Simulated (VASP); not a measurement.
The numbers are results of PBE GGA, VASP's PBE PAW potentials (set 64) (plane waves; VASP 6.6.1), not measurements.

Input for VASP

### POSCAR
```
Cu
1
    0.0181435040     1.8143503952     1.8143503952
    1.8324938992     0.0000000000     1.8324938992
    1.8143503952     1.8143503952     0.0181435040
Cu
1
Direct
  0.0000000000   0.0000000000   0.0000000000
```

INCAR:
```
SYSTEM = Cu
PREC = Accurate
ENCUT = 480
EDIFF = 1E-7
NELM = 100
ALGO = Normal
LREAL = .FALSE.
LASPH = .TRUE.
ISMEAR = 1
SIGMA = 0.1
GGA = PE
LMAXMIX = 4
LWAVE = .FALSE.
LCHARG = .FALSE.
ISIF = 2
```

File KPOINTS:
```
Automatic mesh
0
Gamma
16 16 16
0 0 0
```

POTCAR, in this order: Cu (PBE.64 set). Program: vasp_std.

What does the run give for the energy per atom (σ→0), band gap (on the k-mesh)?

| Property | Result |
|---|---|
| energy per atom (σ→0) | -3.726 eV/atom |
| band gap (on the k-mesh) | none (metal, semimetal or under 0.01 eV) |

**OSZICAR**
```
...
DAV:   6    -0.411440789769E+01    0.50790E+00   -0.17057E+01 11784   0.954E+01    0.398E+00
DAV:   7    -0.373828817489E+01    0.37612E+00   -0.27035E+00 11917   0.378E+01    0.564E-01
DAV:   8    -0.372800615888E+01    0.10282E-01   -0.54072E-03 12152   0.138E+00    0.314E-01
DAV:   9    -0.372627807577E+01    0.17281E-02   -0.12386E-02 12404   0.238E+00    0.340E-02
DAV:  10    -0.372627703916E+01    0.10366E-05   -0.59705E-05 16466   0.160E-01    0.898E-03
DAV:  11    -0.372627586169E+01    0.11775E-05   -0.12173E-06 12387   0.228E-02    0.531E-04
DAV:  12    -0.372627585217E+01    0.95204E-08   -0.24674E-08  7409   0.294E-03
   1 F= -.37262759E+01 E0= -.37262466E+01  d E =-.877177E-04
```

The compound is Cu in the fcc structure. This cell was strained or had an atom moved on purpose.
